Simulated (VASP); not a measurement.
Level of theory: PBEsol GGA, VASP's PBE PAW potentials (set 64) (plane waves; VASP).

VASP input:

**KPOINTS**
```
Automatic
0
Gamma
  5 5 5
```

**INCAR**
```
LREAL=.FALSE.   ! projection in real space or not
NELM=100   ! most electronic steps
ISIF=2   ! forces and stress, cell fixed
GGA=PS   ! PBEsol
ENCUT=300
EDIFF=1E-6   ! SCF stop (eV)
LWAVE=.FALSE.
SIGMA=0.2
LMAXMIX=4   ! l cut-off of mixed one-centre charges
PREC=Accurate
LCHARG=.FALSE.
ALGO=Normal   ! blocked Davidson
SYSTEM=Tc3Ni
LASPH=.TRUE.
ISMEAR=0   ! Gaussian
```

**POSCAR**
```
Tc3Ni
1
    5.4167760000     0.0000000000     0.0000000000
   -2.7083880000     4.6910650000     0.0000000000
    0.0000000000     0.0000000000     4.3720020000
Ni Tc
2 6
Direct
  0.6666670000   0.3333330000   0.2500000000
  0.3333330000   0.6666670000   0.7500000000
  0.8340800000   0.6681600000   0.7500000000
  0.1659200000   0.3318400000   0.2500000000
  0.1659200000   0.8340800000   0.2500000000
  0.8340800000   0.1659200000   0.7500000000
  0.3318400000   0.1659200000   0.7500000000
  0.6681600000   0.8340800000   0.2500000000
```

POTCAR, in this order: Ni Tc_pv (PBE.64 set). Program: vasp_std.

Output

### OSZICAR
```
       N       E                     dE             d eps       ncg     rms          rms(c)
DAV:   1     0.110503610611E+04    0.11050E+04   -0.40071E+04  1908   0.130E+03
DAV:   2    -0.589343146014E+00   -0.11056E+04   -0.10739E+04  1798   0.449E+02
DAV:   3    -0.843272478733E+02   -0.83738E+02   -0.77176E+02  2110   0.139E+02
DAV:   4    -0.899418720429E+02   -0.56146E+01   -0.52969E+01  2352   0.295E+01
DAV:   5    -0.901087997464E+02   -0.16693E+00   -0.16551E+00  2480   0.528E+00    0.480E+01
DAV:   6    -0.111246869407E+03   -0.21138E+02   -0.22530E+02  2040   0.174E+02    0.586E+01
DAV:   7    -0.822346832363E+02    0.29012E+02   -0.89176E+01  2292   0.570E+01    0.143E+01
DAV:   8    -0.851293049723E+02   -0.28946E+01   -0.28528E+01  2438   0.678E+01    0.315E+01
DAV:   9    -0.808461611040E+02    0.42831E+01   -0.22067E+01  2354   0.388E+01    0.652E+00
DAV:  10    -0.806639686448E+02    0.18219E+00   -0.10642E+00  2488   0.761E+00    0.380E+00
DAV:  11    -0.806403167815E+02    0.23652E-01   -0.81448E-02  1992   0.119E+00    0.346E+00
DAV:  12    -0.805569085288E+02    0.83408E-01   -0.68018E-02  2518   0.328E+00    0.176E+00
DAV:  13    -0.805386312294E+02    0.18277E-01   -0.24244E-02  2466   0.152E+00    0.882E-01
DAV:  14    -0.805349596230E+02    0.36716E-02   -0.37341E-03  2500   0.549E-01    0.538E-01
DAV:  15    -0.805328884235E+02    0.20712E-02   -0.20676E-03  2418   0.591E-01    0.188E-01
DAV:  16    -0.805326216633E+02    0.26676E-03   -0.89213E-04  2474   0.295E-01    0.710E-03
DAV:  17    -0.805326312190E+02   -0.95557E-05   -0.94544E-05  1640   0.427E-02    0.886E-03
DAV:  18    -0.805326313583E+02   -0.13924E-06   -0.29082E-06  1626   0.684E-03
   1 F= -.80532631E+02 E0= -.80483211E+02  d E =-.988411E-01
```

### OUTCAR
```
------------------------ aborting loop because EDIFF is reached ----------------------------------------
  FORCE on cell =-STRESS in cart. coord.  units (eV):
  Direction    XX          YY          ZZ          XY          YZ          ZX
  --------------------------------------------------------------------------------------
  Total      -13.2778816    -13.2778781    -13.8204040     -0.0000000     -0.0000000      0.0000000
  in kB     -191.4902628   -191.4902119   -199.3143836     -0.0000000     -0.0000000      0.0000000
  external PRESSURE =    -194.0982861 kB  Pullay stress =       0.0000000 kB
  volume of cell :      111.09
      direct lattice vectors                 reciprocal lattice vectors
     5.416776000  0.000000000  0.000000000     0.184611658  0.106585605  0.000000000
    -2.708388000  4.691065000  0.000000000     0.000000000  0.213171210  0.000000000
     0.000000000  0.000000000  4.372002000     0.000000000  0.000000000  0.228728166
 POSITION                                       TOTAL-FORCE (eV/Angst)
 -----------------------------------------------------------------------------------
      2.70839      1.56369      1.09300        -0.000000     -0.000000     -0.000000
     -0.00000      3.12738      3.27900        -0.000000     -0.000000     -0.000000
      2.70839      3.13438      3.27900        -0.000000      0.195455      0.000000
      0.00000      1.55668      1.09300        -0.000000     -0.195455      0.000000
     -1.36026      3.91272      1.09300        -0.169269      0.097727      0.000000
      4.06865      0.77834      3.27900         0.169269     -0.097727     -0.000000
      1.34813      0.77834      3.27900        -0.169269     -0.097727      0.000000
      1.36026      3.91272      1.09300         0.169269      0.097727     -0.000000
 -----------------------------------------------------------------------------------
    total drift:                                0.001195     -0.000690      0.002203
  FREE ENERGIE OF THE ION-ELECTRON SYSTEM (eV)
  ---------------------------------------------------
  free  energy   TOTEN  =       -80.5326313583 eV

  energy  without entropy=      -80.4337903060  energy(sigma->0) =      -80.48321083
```
(Selected blocks of OUTCAR.)

At this cut-off the stress carries a Pulay error, which pulls relaxed volumes low.

The structure comes from a computed database's Tc3Ni entry (P6_3/mmc); how it stands against other phases isn't given here. The cell was rescaled from that entry and not relaxed at this level: it is stretched, which accounts for most of the large negative pressure. The run is one of a series of settings (GGA = PS, POTCAR Ni Tc_pv (PBE.64 set) against the base run), some of them coarse on purpose. The run is not spin-polarised, so no magnetic state was tried.
